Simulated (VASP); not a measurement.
Calculation: PBEsol GGA, VASP's PBE PAW potentials (set 64) (plane waves; VASP).

Input for VASP

**KPOINTS**
```
Regular mesh
0
gamma
 6 6 4
```

### INCAR
```
! general
SYSTEM =CdSe
PREC   =Accurate
ENCUT  =500   ! plane-wave cut-off (eV)
LREAL  =F   ! projection in real space or not
LASPH  =T   ! aspherical one-centre terms

! electronic loop
EDIFF  =1E-6   ! SCF stop (eV)
NELM   =100   ! most electronic steps
ALGO   =Normal
LMAXMIX=4   ! l cut-off of mixed one-centre charges

! smearing
ISMEAR =0
SIGMA  =0.05

! functional
GGA    =PS

! ions
IBRION =2   ! conjugate gradients
NSW    =40
ISIF   =3
EDIFFG =-0.02   ! ionic stop
PSTRESS=200

! output
LWAVE  =F
LCHARG =F
```

POSCAR:
```
CdSe
1
    2.0589900414    -3.5662751276     0.0000000000
    2.0589900414     3.5662751276     0.0000000000
    0.0000000000     0.0000000000     6.7153356816
Cd Se
2 2
Direct
  0.6666670000   0.3333330000   0.5000660087
  0.3333330000   0.6666670000   0.0000660087
  0.6666670000   0.3333330000   0.8759339913
  0.3333330000   0.6666670000   0.3759339913
```

POTCAR, in this order: Cd Se (PBE.64 set). Program: vasp_std.

What VASP printed:

OUTCAR:
```
 ion  position               nearest neighbor table
   1  0.667  0.333  0.500-   4 2.52   4 2.52   4 2.52   3 2.52
   2  0.333  0.667  0.000-   3 2.52   3 2.52   3 2.52   4 2.52
   3  0.667  0.333  0.876-   2 2.52   2 2.52   2 2.52   1 2.52
   4  0.333  0.667  0.376-   1 2.52   1 2.52   1 2.52   2 2.52
  LATTYP: Found a hexagonal cell.
 ALAT       =     4.1179798781
 C/A-ratio  =     1.6307354286
 Subroutine PRICEL returns:
 Original cell was already a primitive cell.
 Subroutine GETGRP returns: Found 12 space group operations
The static configuration has the point symmetry C_3v.
 The point group associated with its full space group is C_6v.
The dynamic configuration has the point symmetry C_3v.
 Subroutine INISYM returns: Found 12 space group operations
 Subroutine IBZKPT returns following result:
 Found     21 irreducible k-points:

 Following reciprocal coordinates:
            Coordinates               Weight
  0.000000  0.000000  0.000000      1.000000
  0.166667  0.000000  0.000000      6.000000
  0.333333 -0.000000  0.000000      6.000000
  0.500000  0.000000  0.000000      3.000000
  0.166667  0.166667  0.000000      6.000000
...
```

File OSZICAR:
```
...
       N       E                     dE             d eps       ncg     rms          rms(c)
DAV:   1    -0.111994347518E+02    0.92934E-02   -0.88486E-03   966   0.945E-01    0.112E-01
DAV:   2    -0.111992124378E+02    0.22231E-03   -0.72582E-04  1008   0.369E-01    0.458E-02
DAV:   3    -0.111991914338E+02    0.21004E-04   -0.65455E-05  1064   0.737E-02    0.396E-02
DAV:   4    -0.111991893611E+02    0.20727E-05   -0.10063E-05   984   0.275E-02    0.508E-03
DAV:   5    -0.111991889860E+02    0.37512E-06   -0.32563E-06   846   0.258E-02
   7 F= 0.81521490E-01 E0= 0.81521490E-01  d E =-.170686E-03
       N       E                     dE             d eps       ncg     rms          rms(c)
DAV:   1    -0.111985900780E+02    0.59928E-03   -0.70767E-02   930   0.182E+00    0.103E-01
DAV:   2    -0.111983044320E+02    0.28565E-03   -0.73111E-04  1082   0.260E-01    0.588E-02
DAV:   3    -0.111981758339E+02    0.12860E-03   -0.24775E-04  1008   0.123E-01    0.210E-02
DAV:   4    -0.111981734904E+02    0.23435E-05   -0.30117E-05  1026   0.494E-02    0.119E-02
DAV:   5    -0.111981730032E+02    0.48722E-06   -0.69854E-07   552   0.690E-03
   8 F= 0.81238653E-01 E0= 0.81238653E-01  d E =-.282837E-03
       N       E                     dE             d eps       ncg     rms          rms(c)
DAV:   1    -0.111987428191E+02   -0.56933E-03   -0.63678E-01   924   0.545E+00    0.310E-01
DAV:   2    -0.111961670357E+02    0.25758E-02   -0.65908E-03  1082   0.777E-01    0.176E-01
DAV:   3    -0.111950126329E+02    0.11544E-02   -0.22553E-03  1014   0.372E-01    0.633E-02
DAV:   4    -0.111949915424E+02    0.21091E-04   -0.27168E-04  1032   0.149E-01    0.358E-02
DAV:   5    -0.111949868772E+02    0.46651E-05   -0.69547E-06  1032   0.210E-02    0.175E-02
DAV:   6    -0.111949866887E+02    0.18848E-06   -0.31998E-06   942   0.136E-02
   9 F= 0.80421780E-01 E0= 0.80421780E-01  d E =-.109971E-02
       N       E                     dE             d eps       ncg     rms          rms(c)
DAV:   1    -0.112029652036E+02   -0.79783E-02   -0.25476E+00   924   0.109E+01    0.618E-01
DAV:   2    -0.111926667768E+02    0.10298E-01   -0.26507E-02  1088   0.155E+00    0.351E-01
DAV:   3    -0.111880781409E+02    0.45886E-02   -0.91214E-03  1014   0.746E-01    0.127E-01
DAV:   4    -0.111879989322E+02    0.79209E-04   -0.10853E-03  1020   0.299E-01    0.717E-02
DAV:   5    -0.111879793932E+02    0.19539E-04   -0.27944E-05  1050   0.424E-02    0.357E-02
DAV:   6    -0.111879783227E+02    0.10706E-05   -0.13247E-05  1026   0.275E-02    0.573E-03
DAV:   7    -0.111879782809E+02    0.41804E-07   -0.15744E-06   602   0.128E-02
  10 F= 0.78945379E-01 E0= 0.78945379E-01  d E =-.257611E-02
       N       E                     dE             d eps       ncg     rms          rms(c)
DAV:   1    -0.112306603576E+02   -0.42682E-01   -0.10189E+01   936   0.218E+01    0.123E+00
DAV:   2    -0.111895057719E+02    0.41155E-01   -0.10737E-01  1094   0.307E+00    0.700E-01
DAV:   3    -0.111714507419E+02    0.18055E-01   -0.37217E-02  1026   0.151E+00    0.259E-01
DAV:   4    -0.111711640873E+02    0.28665E-03   -0.43370E-03  1002   0.602E-01    0.144E-01
DAV:   5    -0.111710789415E+02    0.85146E-04   -0.11596E-04  1044   0.884E-02    0.733E-02
DAV:   6    -0.111710732353E+02    0.57063E-05   -0.55252E-05  1038   0.562E-02    0.115E-02
DAV:   7    -0.111710730928E+02    0.14242E-06   -0.71067E-06   960   0.259E-02
  11 F= 0.76982706E-01 E0= 0.76982706E-01  d E =-.453878E-02
       N       E                     dE             d eps       ncg     rms          rms(c)
DAV:   1    -0.113563515115E+02   -0.18528E+00   -0.40840E+01   930   0.436E+01    0.246E+00
DAV:   2    -0.111929184529E+02    0.16343E+00   -0.45097E-01  1076   0.610E+00    0.139E+00
DAV:   3    -0.111234446686E+02    0.69474E-01   -0.15010E-01  1020   0.301E+00    0.539E-01
DAV:   4    -0.111223002708E+02    0.11444E-02   -0.17291E-02   996   0.121E+00    0.295E-01
DAV:   5    -0.111218947627E+02    0.40551E-03   -0.51771E-04  1056   0.191E-01    0.154E-01
DAV:   6    -0.111218609757E+02    0.33787E-04   -0.24078E-04  1028   0.118E-01    0.241E-02
DAV:   7    -0.111218604835E+02    0.49228E-06   -0.32995E-05   990   0.546E-02    0.141E-02
DAV:   8    -0.111218609777E+02   -0.49426E-06   -0.26529E-06   944   0.972E-03
  12 F= 0.80990028E-01 E0= 0.80990028E-01  d E =-.531463E-03
       N       E                     dE             d eps       ncg     rms          rms(c)
DAV:   1    -0.113190214345E+02   -0.19716E+00   -0.27933E+01   930   0.367E+01    0.218E+00
DAV:   2    -0.112121452556E+02    0.10688E+00   -0.30180E-01  1074   0.556E+00    0.117E+00
DAV:   3    -0.111686240741E+02    0.43521E-01   -0.70237E-02  1020   0.203E+00    0.505E-01
DAV:   4    -0.111645556663E+02    0.40684E-02   -0.11056E-02  1056   0.883E-01    0.221E-01
DAV:   5    -0.111643738152E+02    0.18185E-03   -0.62106E-04  1008   0.211E-01    0.800E-02
DAV:   6    -0.111643775752E+02   -0.37600E-05   -0.88549E-05  1062   0.773E-02    0.223E-02
DAV:   7    -0.111643778984E+02   -0.32323E-06   -0.48712E-06   984   0.261E-02
  13 F= 0.77004771E-01 E0= 0.77004771E-01  d E =-.451672E-02
       N       E                     dE             d eps       ncg     rms          rms(c)
DAV:   1    -0.111646037996E+02   -0.22622E-03   -0.17185E-02   954   0.925E-01    0.702E-02
DAV:   2    -0.111644709176E+02    0.13288E-03   -0.24037E-04  1062   0.155E-01    0.380E-02
DAV:   3    -0.111644159367E+02    0.54981E-04   -0.12137E-04  1026   0.860E-02    0.137E-02
DAV:   4    -0.111644154801E+02    0.45669E-06   -0.14388E-05   966   0.342E-02    0.716E-03
DAV:   5    -0.111644151995E+02    0.28054E-06   -0.30584E-07   498   0.530E-03
  14 F= 0.76860233E-01 E0= 0.76860233E-01  d E =-.144538E-03
       N       E                     dE             d eps       ncg     rms          rms(c)
DAV:   1    -0.111661204264E+02   -0.17049E-02   -0.15502E-01   942   0.278E+00    0.210E-01
DAV:   2    -0.111649115423E+02    0.12089E-02   -0.21781E-03  1062   0.467E-01    0.114E-01
DAV:   3    -0.111644099461E+02    0.50160E-03   -0.11126E-03  1026   0.261E-01    0.407E-02
DAV:   4    -0.111644066196E+02    0.33265E-05   -0.13052E-04   966   0.104E-01    0.215E-02
DAV:   5    -0.111644042083E+02    0.24113E-05   -0.31289E-06  1032   0.158E-02    0.109E-02
DAV:   6    -0.111644040715E+02    0.13677E-06   -0.13696E-06   468   0.907E-03
  15 F= 0.76500996E-01 E0= 0.76500996E-01  d E =-.503775E-03
       N       E                     dE             d eps       ncg     rms          rms(c)
DAV:   1    -0.111706891570E+02   -0.62849E-02   -0.61966E-01   942   0.555E+00    0.420E-01
DAV:   2    -0.111658576332E+02    0.48315E-02   -0.87331E-03  1056   0.935E-01    0.229E-01
DAV:   3    -0.111638603055E+02    0.19973E-02   -0.44611E-03  1008   0.522E-01    0.813E-02
DAV:   4    -0.111638477310E+02    0.12575E-04   -0.52353E-04   978   0.208E-01    0.430E-02
DAV:   5    -0.111638379668E+02    0.97642E-05   -0.12540E-05  1044   0.316E-02    0.220E-02
DAV:   6    -0.111638374236E+02    0.54322E-06   -0.61088E-06   996   0.182E-02
  16 F= 0.76108475E-01 E0= 0.76108475E-01  d E =-.896296E-03
       N       E                     dE             d eps       ncg     rms          rms(c)
DAV:   1    -0.111644806432E+02   -0.64268E-03   -0.96714E-02   942   0.219E+00    0.165E-01
DAV:   2    -0.111637291980E+02    0.75145E-03   -0.13589E-03  1062   0.369E-01    0.903E-02
DAV:   3    -0.111634190797E+02    0.31012E-03   -0.69051E-04  1014   0.205E-01    0.322E-02
DAV:   4    -0.111634169845E+02    0.20952E-05   -0.81450E-05   978   0.820E-02    0.169E-02
DAV:   5    -0.111634154821E+02    0.15024E-05   -0.18130E-06   762   0.123E-02    0.868E-03
DAV:   6    -0.111634154113E+02    0.70722E-07   -0.10986E-06   480   0.779E-03
  17 F= 0.76070827E-01 E0= 0.76070827E-01  d E =-.933944E-03
```

### OUTCAR
```
------------------------ aborting loop because EDIFF is reached ----------------------------------------
  FORCE on cell =-STRESS in cart. coord.  units (eV):
  Direction    XX          YY          ZZ          XY          YZ          ZX
  --------------------------------------------------------------------------------------
  Total       11.1828557     11.1828328     11.2471636     -0.0000000      0.0000000      0.0000000
  in kB      198.9922925    198.9918850    200.1366144     -0.0000000      0.0000000      0.0000000
  external PRESSURE =      -0.6264027 kB  Pullay stress =     200.0000000 kB
  volume of cell :       90.04
      direct lattice vectors                 reciprocal lattice vectors
     1.962247396 -3.398708708 -0.000000000     0.254809868 -0.147114696  0.000000000
     1.962247396  3.398708708 -0.000000000     0.254809868  0.147114696  0.000000000
     0.000000000  0.000000000  6.750397468     0.000000000 -0.000000000  0.148139425
  FREE ENERGIE OF THE ION-ELECTRON SYSTEM (eV)
  ---------------------------------------------------
  free  energy   TOTEN  =       -11.1634154113 eV

  energy  without entropy=      -11.1634154113  energy(sigma->0) =      -11.16341541
  enthalpy is  TOTEN    =         0.0760708272 eV   P V=       11.2394862385

 reached required accuracy - stopping structural energy minimisation
```
(Selected blocks of OUTCAR.)

### CONTCAR
```
CdSe
   1.00000000000000
     1.9622473964263905   -3.3987087083611804   -0.0000000000000000
     1.9622473964263900    3.3987087083611804   -0.0000000000000000
     0.0000000000000000    0.0000000000000000    6.7503974684281332
  Cd              Se
     2     2
Direct
     0.6666669999999968    0.3333330000000032    0.5079165317426335
     0.3333330000000032    0.6666669999999968    0.0079165317426336
     0.6666669999999968    0.3333330000000032    0.8680834682573713
     0.3333330000000032    0.6666669999999968    0.3680834682573711
```

**OUTCAR**
```
 val. band max:        2.9843490063   @ k =   0.0000   0.0000   0.0000

 cond. band min:       3.7912874432   @ k =   0.0000   0.0000   0.0000


 Fermi energy:         3.2197099904

 k-point     1 :       0.0000    0.0000    0.0000
  band No.  band energies     occupation
      1     -11.2902      2.00000
      2     -10.6926      2.00000
      3      -6.1752      2.00000
      4      -6.0501      2.00000
      5      -6.0501      2.00000
      6      -5.9166      2.00000
      7      -5.9166      2.00000
      8      -5.4891      2.00000
      9      -5.4891      2.00000
     10      -5.3940      2.00000
     11      -5.3940      2.00000
     12      -5.0740      2.00000
     13      -3.3170      2.00000
     14       1.8821      2.00000
     15       1.8821      2.00000
     16       2.5874      2.00000
     17       2.9843      2.00000
     18       2.9843      2.00000
     19       3.7913      0.00000
     20       5.6390      0.00000
     21       8.4097      0.00000
     22       8.8595      0.00000

 k-point     2 :       0.1667    0.0000    0.0000
  band No.  band energies     occupation
      1     -11.1491      2.00000
      2     -10.6250      2.00000
      3      -6.1213      2.00000
      4      -6.0095      2.00000
      5      -5.9942      2.00000
      6      -5.8657      2.00000
      7      -5.8463      2.00000
      8      -5.5251      2.00000
      9      -5.4819      2.00000
     10      -5.4570      2.00000
     11      -5.3817      2.00000
     12      -4.9586      2.00000
     13      -3.0575      2.00000
     14       0.4626      2.00000
     15       1.3154      2.00000
     16       1.4144      2.00000
     17       2.3170      2.00000
     18       2.7102      2.00000
     19       5.1057      0.00000
     20       6.6846      0.00000
     21       8.0465      0.00000
     22       8.9089      0.00000

 k-point     3 :       0.3333   -0.0000    0.0000
  band No.  band energies     occupation
      1     -10.8404      2.00000
...
```

Energy and stress use the plane-wave basis of the starting cell.

The compound is CdSe in the wurtzite structure. This run relaxes it under an external pressure of 20 GPa, where wurtzite is hypothetical: real CdSe turns to rock salt at a far lower pressure. Symmetry was kept, so distortions that lower it aren't found.
